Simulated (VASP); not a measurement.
These are PBE0 hybrid, VASP's PBE PAW potentials (set 64) (plane waves; VASP 6.6.1) values and carry that method's errors.

Input for VASP

**INCAR**
```
! general
SYSTEM  =CdSe
PREC    =Accurate
ENCUT   =300
LREAL   =.False.
LASPH   =.True.
ISYM    =3

! electronic loop
EDIFF   =1E-6
NELM    =100
ALGO    =Normal
LMAXMIX =4

! smearing
ISMEAR  =0
SIGMA   =0.01

! functional
GGA     =PE
LHFCALC =.True.
AEXX    =0.25
HFRCUT  =-1
PRECFOCK=Fast

! ions
ISIF    =2

! output
LWAVE   =.False.
LCHARG  =.False.
```

File KPOINTS:
```
Automatic mesh
0
Gamma
  4 4 4
```

File POSCAR:
```
CdSe
4.2608220
  0.0000000000   0.7071067508   0.7071067508
  0.7071067508   0.0000000000   0.7071067508
  0.7071067508   0.7071067508   0.0000000000
Cd Se
1 1
Cart
  0.0000000000   0.0000000000   0.0000000000
  1.0606601261   1.0606601261   1.0606601261
```

POTCAR, in this order: Cd Se (PBE.64 set). Program: vasp_std.

Output of the run:

**OSZICAR**
```
       N       E                     dE             d eps       ncg     rms          rms(c)
DAV:   1    -0.151006343503E+04   -0.15101E+04   -0.72558E+03   224   0.802E+02
DAV:   2    -0.158251111041E+04   -0.72448E+02   -0.71291E+02   268   0.227E+02
DAV:   3    -0.158475195199E+04   -0.22408E+01   -0.22384E+01   218   0.407E+01
DAV:   4    -0.158476413994E+04   -0.12188E-01   -0.12186E-01   253   0.280E+00
DAV:   5    -0.762249119587E+01    0.15771E+04   -0.94659E+00   208   0.409E+01    0.920E+00
DAV:   6    -0.730903846718E+01    0.31345E+00   -0.89382E-01   213   0.767E+00    0.572E+00
DAV:   7    -0.729913749701E+01    0.99010E-02   -0.27554E-01   223   0.358E+00    0.379E+00
DAV:   8    -0.730574650724E+01   -0.66090E-02   -0.26860E-02   228   0.117E+00    0.224E+00
DAV:   9    -0.730334322579E+01    0.24033E-02   -0.12755E-03   218   0.347E-01    0.125E+00
DAV:  10    -0.730223384628E+01    0.11094E-02   -0.95980E-04   213   0.220E-01    0.683E-01
DAV:  11    -0.730201283095E+01    0.22102E-03   -0.36752E-04   223   0.126E-01    0.380E-01
DAV:  12    -0.730197618903E+01    0.36642E-04   -0.84108E-05   228   0.729E-02    0.216E-01
DAV:  13    -0.730197634076E+01   -0.15174E-06   -0.26878E-05   218   0.465E-02    0.124E-01
DAV:  14    -0.730198457727E+01   -0.82365E-05   -0.11948E-05   223   0.306E-02    0.713E-02
DAV:  15    -0.730199204287E+01   -0.74656E-05   -0.53407E-06   218   0.194E-02    0.413E-02
DAV:  16    -0.730199697459E+01   -0.49317E-05   -0.23104E-06   207   0.121E-02    0.242E-02
DAV:  17    -0.730199985636E+01   -0.28818E-05   -0.10259E-06   170   0.777E-03    0.144E-02
DAV:  18    -0.730200144990E+01   -0.15935E-05   -0.51243E-07   159   0.541E-03    0.880E-03
DAV:  19    -0.730200230486E+01   -0.85496E-06   -0.24150E-07   154   0.362E-03
   1 F= -.73020023E+01 E0= -.73020023E+01  d E =-.342059E-34
```

**OUTCAR**
```
------------------------ aborting loop because EDIFF is reached ----------------------------------------
  FORCE on cell =-STRESS in cart. coord.  units (eV):
  Direction    XX          YY          ZZ          XY          YZ          ZX
  --------------------------------------------------------------------------------------
  Total        1.2172221      1.2172221      1.2172221      0.0000000      0.0000000      0.0000000
  in kB       35.6545763     35.6545763     35.6545763      0.0000000      0.0000000      0.0000000
  external PRESSURE =      35.6545763 kB  Pullay stress =       0.0000000 kB
  volume of cell :       54.70
      direct lattice vectors                 reciprocal lattice vectors
     0.000000000  3.012856000  3.012856000    -0.165955492  0.165955492  0.165955492
     3.012856000  0.000000000  3.012856000     0.165955492 -0.165955492  0.165955492
     3.012856000  3.012856000  0.000000000     0.165955492  0.165955492 -0.165955492
  FREE ENERGIE OF THE ION-ELECTRON SYSTEM (eV)
  ---------------------------------------------------
  free  energy   TOTEN  =        -7.3020023049 eV

  energy  without entropy=       -7.3020023049  energy(sigma->0) =       -7.30200230

  exchange ACFDT corr.  =         0.00000000  see jH, gK, PRB 81, 115126
```
(Selected blocks of OUTCAR.)

At this cut-off the stress carries a Pulay error, which pulls relaxed volumes low.

The structure is zinc-blende CdSe from a computed database's entry, with the cell rescaled, so the pressure isn't that of the entry's own cell; how this phase stands against other phases isn't given here. The cell was not relaxed at this level. The k-mesh is coarse (spacing up to 0.45 per Å, 2π included), so the numbers may not be converged in it. The run is one of a series of settings (KPOINTS 4×4×4 Γ-centred mesh against the base run), some of them coarse on purpose.
